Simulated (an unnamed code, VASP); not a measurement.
# Cross-check of Fe (Fe wire along [100], 12 atoms a period) between VASP and the unnamed code, part 2 of 2

Aim: how closely do two programs agree when they are given the same cell, functional and k mesh? The structure shown is the start of the unnamed-code relaxation below; VASP solves that cell, so the two are compared at the walk's first step.

VASP 6.6.1 and the unnamed code.

So far: The structure; the unnamed code: relaxation, PBE.

## 3. VASP: single point, PBE, start cell

Level of this step: PBE, spin-polarised from a ferromagnetic start; plane waves and PAW (Fe) (VASP).

The same cell, functional, mesh and smearing now go to VASP, with its own data sets.

Lines of VASP's logs that name or quote its potential files are left out.

The input, INCAR:

```
SYSTEM = Fe
PREC = Accurate
ENCUT = 520
EDIFF = 1E-06
NELM = 200
ISMEAR = -1
SIGMA = 0.05
LREAL = .FALSE.
ALGO = Normal
GGA = PE
NBANDS = 85
ISPIN = 2
MAGMOM = 2.83 2.37 2.83 2.83 2.37 2.83 2.83 2.83 2.37 2.37 2.83 2.83
LASPH = .TRUE.
LMAXMIX = 4
LORBIT = 11
LWAVE = .FALSE.
LCHARG = .FALSE.
ISIF = 2
GGA_COMPAT = .FALSE.
KPAR = 2
```

The input, POSCAR:

```
Fe
1.0
   12.4600000000      0.0000000000      0.0000000000
    0.0000000000     12.4600000000      0.0000000000
    0.0000000000      0.0000000000      2.8300000000
Fe
12
Direct
    0.3864365971      0.2728731942      0.0000000000
    0.3864365971      0.5000000000      0.0000000000
    0.3864365971      0.7271268058      0.0000000000
    0.6135634029      0.2728731942      0.0000000000
    0.6135634029      0.5000000000      0.0000000000
    0.6135634029      0.7271268058      0.0000000000
    0.2728731942      0.3864365971      0.5000000000
    0.2728731942      0.6135634029      0.5000000000
    0.5000000000      0.3864365971      0.5000000000
    0.5000000000      0.6135634029      0.5000000000
    0.7271268058      0.3864365971      0.5000000000
    0.7271268058      0.6135634029      0.5000000000
```

The input, KPOINTS:

```
Automatic mesh
0
Gamma
1 1 29
0 0 0
```

PAW data sets: Fe (PBE family, release 64).

Started as:

```bash
> mpirun -np 2 vasp_std
```

Numbers of over 12 decimals in the logs are rounded to 6 here.

What it wrote:

```text
[banner, memory and clock lines left out]
running    2 mpi-ranks, on    1 nodes
 distrk:  each k-point on    1 cores,    2 groups
 distr:  one band on    1 cores,    1 groups

 POSCAR found type information on POSCAR Fe
 POSCAR found :  1 types and      12 ions
 LDA part: xc-table for (Slater+PW92), standard interpolation
 POSCAR, INCAR and KPOINTS ok, starting setup
 FFT: planning ... GRIDC
 FFT: planning ... GRID_SOFT
 FFT: planning ... GRID
 WAVECAR not read
 entering main loop
       N       E                     dE             d eps       ncg     rms          rms(c)
DAV:   1     0.754975280859E+03    0.75498E+03   -0.36957E+04  5108   0.107E+03
DAV:   2    -0.450900346246E+02   -0.80007E+03   -0.72923E+03  5100   0.270E+02
DAV:   3    -0.971227612918E+02   -0.52033E+02   -0.46359E+02  5480   0.102E+02
DAV:   4    -0.985035695780E+02   -0.13808E+01   -0.13661E+01  5571   0.180E+01
DAV:   5    -0.985252791577E+02   -0.21710E-01   -0.21695E-01  5769   0.186E+00    0.360E+01
DAV:   6    -0.164961273216E+03   -0.66436E+02   -0.11226E+02  7968   0.149E+02    0.122E+02
DAV:   7    -0.934620029943E+02    0.71499E+02   -0.77357E+01  6690   0.730E+01    0.370E+01
DAV:   8    -0.857564760641E+02    0.77055E+01   -0.15859E+01  6692   0.467E+01    0.131E+01
DAV:   9    -0.873891783058E+02   -0.16327E+01   -0.56425E+00  5530   0.178E+01    0.110E+01
DAV:  10    -0.872860929784E+02    0.10309E+00   -0.83293E-01  6487   0.848E+00    0.671E+00
DAV:  11    -0.875778528475E+02   -0.29176E+00   -0.67564E-01  6423   0.488E+00    0.449E+00
DAV:  12    -0.876376054086E+02   -0.59753E-01   -0.81495E-02  6045   0.246E+00    0.335E+00
DAV:  13    -0.876259170049E+02    0.11688E-01   -0.52711E-02  6642   0.160E+00    0.232E+00
DAV:  14    -0.876986788597E+02   -0.72762E-01   -0.22017E-02  6279   0.140E+00    0.159E+00
[...]
DAV:  20    -0.878003883341E+02   -0.36229E-03   -0.98957E-05  5595   0.553E-02    0.292E-02
DAV:  21    -0.878005192201E+02   -0.13089E-03   -0.83128E-05  5210   0.321E-02    0.247E-02
DAV:  22    -0.878004910726E+02    0.28147E-04   -0.12258E-05  5460   0.215E-02    0.100E-02
DAV:  23    -0.878004817565E+02    0.93161E-05   -0.41518E-06  4782   0.124E-02    0.623E-03
DAV:  24    -0.878005121031E+02   -0.30347E-04   -0.37745E-06  4990   0.660E-03    0.523E-03
DAV:  25    -0.878005270473E+02   -0.14944E-04   -0.12890E-06  4088   0.526E-03    0.278E-03
DAV:  26    -0.878005315389E+02   -0.44917E-05   -0.85635E-07  4063   0.321E-03    0.179E-03
DAV:  27    -0.878005311001E+02    0.43889E-06   -0.59802E-07  4119   0.226E-03
   1 F= -.87800531E+02 E0= -.87739586E+02  d E =-.121889E+00  mag=    34.0357
```

OUTCAR, selected parts (step 3):

```text
ion  position               nearest neighbor table
   1  0.386  0.273  0.000-   7 2.45   9 2.45   7 2.45   9 2.45   2 2.83   4 2.83
   2  0.386  0.500  0.000-   7 2.45   8 2.45   9 2.45  10 2.45   7 2.45   8 2.45   9 2.45  10 2.45
                             5 2.83   1 2.83   3 2.83
   3  0.386  0.727  0.000-   8 2.45  10 2.45   8 2.45  10 2.45   2 2.83   6 2.83
   4  0.614  0.273  0.000-   9 2.45  11 2.45   9 2.45  11 2.45   1 2.83   5 2.83
   5  0.614  0.500  0.000-   9 2.45  10 2.45  11 2.45  12 2.45   9 2.45  10 2.45  11 2.45  12 2.45
                             6 2.83   2 2.83   4 2.83
   6  0.614  0.727  0.000-  10 2.45  12 2.45  10 2.45  12 2.45   3 2.83   5 2.83
   7  0.273  0.386  0.500-   1 2.45   2 2.45   1 2.45   2 2.45   8 2.83   9 2.83
   8  0.273  0.614  0.500-   2 2.45   3 2.45   2 2.45   3 2.45   7 2.83  10 2.83
   9  0.500  0.386  0.500-   1 2.45   2 2.45   4 2.45   5 2.45   1 2.45   2 2.45   4 2.45   5 2.45
                            10 2.83  11 2.83   7 2.83
  10  0.500  0.614  0.500-   2 2.45   3 2.45   5 2.45   6 2.45   2 2.45   3 2.45   5 2.45   6 2.45
                             9 2.83  12 2.83   8 2.83
  11  0.727  0.386  0.500-   4 2.45   5 2.45   4 2.45   5 2.45   9 2.83  12 2.83
  12  0.727  0.614  0.500-   5 2.45   6 2.45   5 2.45   6 2.45  10 2.83  11 2.83

  LATTYP: Found a simple tetragonal cell.
 ALAT       =    12.4600000000
 C/A-ratio  =     0.2271268058

 Subroutine GETGRP returns: Found 16 space group operations
 (whereof  8 operations were pure point group operations)

The static configuration has the point symmetry D_2h.
 The point group associated with its full space group is D_4h.

 Found     15 irreducible k-points:

   k-points           NKPTS =     15   k-points in BZ     NKDIM =     15   number of bands    NBANDS=     85

   dimension x,y,z NGX =    96 NGY =   96 NGZ =   24
   dimension x,y,z NGXF=   192 NGYF=  192 NGZF=   48

   ENCUT  =  520.0 eV  38.22 Ry    6.18 a.u.  23.17 23.17  5.26*2*pi/ulx,y,z

   NELECT =      96.0000    total number of electrons

 k-points in reciprocal lattice and weights: Automatic mesh
   0.00000000  0.00000000  0.00000000       0.034
   0.00000000  0.00000000  0.03448276       0.069
   0.00000000  0.00000000  0.06896552       0.069
   0.00000000  0.00000000  0.10344828       0.069
   0.00000000  0.00000000  0.13793103       0.069
   0.00000000  0.00000000  0.17241379       0.069
   0.00000000  0.00000000  0.20689655       0.069
   0.00000000  0.00000000  0.24137931       0.069
   0.00000000  0.00000000  0.27586207       0.069
[...]
0.00000000  0.00000000  0.44827586       0.069
   0.00000000  0.00000000  0.48275862       0.069

 average (electrostatic) potential at core
       1 -49.9653       2 -49.6860       3 -49.9653       4 -49.9653       5 -49.6860
       6 -49.9653       7 -49.9653       8 -49.9653       9 -49.6860      10 -49.6860
      11 -49.9653      12 -49.9653

 E-fermi :  -0.5609

 spin component 1
 k-point     1 :       0.0000    0.0000    0.0000
  band No.  band energies     occupation
    ...
     64      -1.0721      0.99996
     65      -0.9627      0.99968
     66      -0.9627      0.99968
     67      -0.7620      0.98240
     68      -0.7516      0.97843
     69      -0.0470      0.00003
     70      -0.0470      0.00003
     71       0.1335      0.00000
     72       0.7810      0.00000
     73       1.3048      0.00000
    ...

 k-point     2 :       0.0000    0.0000    0.0345
  band No.  band energies     occupation
    ...
     64      -1.0451      0.99994
     65      -0.9376      0.99947
     66      -0.9376      0.99947
     67      -0.8300      0.99543
     68      -0.7992      0.99157
     69      -0.0176      0.00002
     70      -0.0176      0.00002
     71       0.2403      0.00000
     72       0.8506      0.00000
     73       1.3247      0.00000
    ...

 k-point     3 :       0.0000    0.0000    0.0690
  band No.  band energies     occupation
    ...
     64      -1.0628      0.99996
     65      -0.9914      0.99982
     66      -0.8887      0.99858
     67      -0.8032      0.99220
     68      -0.8032      0.99220
     69       0.0683      0.00000
     70       0.0683      0.00000
     71       0.4903      0.00000
     72       1.0390      0.00000
     73       1.3842      0.00000
    ...

 k-point     4 :       0.0000    0.0000    0.1034
  band No.  band energies     occupation
    ...
     64      -1.1174      0.99999
     65      -1.1174      0.99999
     66      -0.9867      0.99980
     67      -0.6081      0.71996
     68      -0.6081      0.71996
     69       0.2055      0.00000
     70       0.2055      0.00000
     71       0.8056      0.00000
     72       1.3091      0.00000
     73       1.4823      0.00000
    ...

 k-point     5 :       0.0000    0.0000    0.1379
  band No.  band energies     occupation
    ...
     62      -1.2095      1.00000
     63      -1.1824      1.00000
     64      -1.1824      1.00000
     65      -1.1489      0.99999
     66      -1.0503      0.99994
     67      -0.3881      0.03059
     68      -0.3881      0.03059
     69       0.3878      0.00000
     70       0.3878      0.00000
     71       1.1550      0.00000
    ...

 k-point     6 :       0.0000    0.0000    0.1724
  band No.  band energies     occupation
    ...
     62      -1.2446      1.00000
     63      -1.2446      1.00000
     64      -1.1469      0.99999
     65      -1.0841      0.99997
     66      -1.0391      0.99993
     67      -0.1509      0.00027
     68      -0.1509      0.00027
     69       0.6088      0.00000
     70       0.6088      0.00000
     71       1.5260      0.00000
    ...

  Total       -4.2369527     -4.2369527     -8.1669364      0.0000000      0.0000000      0.0000000
  in kB      -15.4504695    -15.4504695    -29.7815459      0.0000000      0.0000000      0.0000000
  external PRESSURE =     -20.2274950 kB  Pullay stress =       0.0000000 kB

  energy-cutoff  :      520.00
  volume of cell :      439.36
      direct lattice vectors                 reciprocal lattice vectors
    12.460000000  0.000000000  0.000000000     0.080256822  0.000000000  0.000000000
     0.000000000 12.460000000  0.000000000     0.000000000  0.080256822  0.000000000
     0.000000000  0.000000000  2.830000000     0.000000000  0.000000000  0.353356890

 POSITION                                       TOTAL-FORCE (eV/Angst)
 -----------------------------------------------------------------------------------
      4.81500      3.40000      0.00000         0.061272      0.440630      0.000000
      4.81500      6.23000      0.00000        -0.470744      0.000000      0.000000
      4.81500      9.06000      0.00000         0.061272     -0.440630      0.000000
      7.64500      3.40000      0.00000        -0.061272      0.440630      0.000000
      7.64500      6.23000      0.00000         0.470744      0.000000     -0.000000
      7.64500      9.06000      0.00000        -0.061272     -0.440630      0.000000
      3.40000      4.81500      1.41500         0.440630      0.061272      0.000000
      3.40000      7.64500      1.41500         0.440630     -0.061272      0.000000
      6.23000      4.81500      1.41500        -0.000000     -0.470744      0.000000
      6.23000      7.64500      1.41500        -0.000000      0.470744     -0.000000
      9.06000      4.81500      1.41500        -0.440630      0.061272     -0.000000
      9.06000      7.64500      1.41500        -0.440630     -0.061272      0.000000
 -----------------------------------------------------------------------------------
    total drift:                                0.000000      0.000000     -0.000000

  FREE ENERGIE OF THE ION-ELECTRON SYSTEM (eV)
  ---------------------------------------------------
  free  energy   TOTEN  =       -87.8005311001 eV

  energy  without entropy=      -87.6786416135  energy(sigma->0) =      -87.73958636

 total charge
# of ion       s       p       d       tot
------------------------------------------
    1        0.454   0.311   6.167   6.933
    2        0.485   0.520   6.268   7.273
    3        0.454   0.311   6.167   6.933
    4        0.454   0.311   6.167   6.933
    5        0.485   0.520   6.268   7.273
    6        0.454   0.311   6.167   6.933
    7        0.454   0.311   6.167   6.933
    8        0.454   0.311   6.167   6.933
    9        0.485   0.520   6.268   7.273
   10        0.485   0.520   6.268   7.273
   11        0.454   0.311   6.167   6.933
   12        0.454   0.311   6.167   6.933
--------------------------------------------------
tot          5.576   4.568  74.411  84.555

 magnetization (x)
# of ion       s       p       d       tot
------------------------------------------
    1        0.008  -0.004   2.889   2.893
    2       -0.015  -0.059   2.476   2.402
    3        0.008  -0.004   2.889   2.893
    4        0.008  -0.004   2.889   2.893
    5       -0.015  -0.059   2.476   2.402
    6        0.008  -0.004   2.889   2.893
    7        0.008  -0.004   2.889   2.893
    8        0.008  -0.004   2.889   2.893
    9       -0.015  -0.059   2.476   2.402
   10       -0.015  -0.059   2.476   2.402
   11        0.008  -0.004   2.889   2.893
   12        0.008  -0.004   2.889   2.893
--------------------------------------------------
tot          0.006  -0.269  33.018  32.755

[... 6 further parts left out ...]
```

The magnetic state follows from one typed start and may not be the lowest.

## 4. Side by side

Known differences besides the potentials themselves: VASP starts from the moments at which the unnamed code ended; the data sets hold 192 valence electrons in the unnamed code (on its PAW soft_1 files) and 96 in VASP; the cutoff is 420 eV in the unnamed code and 520 eV in VASP. Total energies have different zeros and are not compared.

Forces on 8 of the 12 atoms, those with the largest forces and the largest differences (eV/Å; atoms numbered as in POSCAR):

```tsv
atom	unnamed code x, y, z	VASP x, y, z
Fe1	0.071, 0.415, 0.000	0.061, 0.441, 0.000
Fe2	-0.461, 0.000, 0.000	-0.471, 0.000, 0.000
Fe3	0.071, -0.415, 0.000	0.061, -0.441, 0.000
Fe4	-0.071, 0.415, 0.000	-0.061, 0.441, 0.000
Fe5	0.461, 0.000, 0.000	0.471, 0.000, 0.000
Fe6	-0.071, -0.415, 0.000	-0.061, -0.441, 0.000
Fe9	0.000, -0.461, 0.000	0.000, -0.471, 0.000
Fe10	0.000, 0.461, 0.000	0.000, 0.471, 0.000
```

The forces differ by 13 meV/Å r.m.s., which is 5.1 % of the r.m.s. force of 0.262 eV/Å (both taken over all components). Moments aren't recorded for both runs of this pair, so they may hold unlike magnetic states.

## 5. Results

* r.m.s. force difference (single point, PBE, start cell): 5.1 % of the r.m.s. force

**Reading.** The r.m.s. force difference is 5.1 % of the r.m.s. force (single point, PBE, start cell), beyond the 3 % picked in this series as the mark of a large difference. The data sets hold unlike numbers of valence electrons (192 in the unnamed code and 96 in VASP), so part of the differences may come from the potentials. What causes the difference of the single point, PBE, start cell pair stays open here. How closely two codes agree says nothing of how well the functional describes the real material.

[Lines on the potential files, build, host, timing and source positions are cut from VASP's logs without a mark.]

[Logs are printed without paths, hosts, clocks, repeated set-up lines and the standing remarks that a program may print on its own settings, such as how far it seeks lower states.]

[Hosts, paths, dates, database ids (printed as entryN), source tags and the programs' standing remarks are cut or masked in the printed files.]

[VASP runs that did not converge can be left out without a line of their own.]
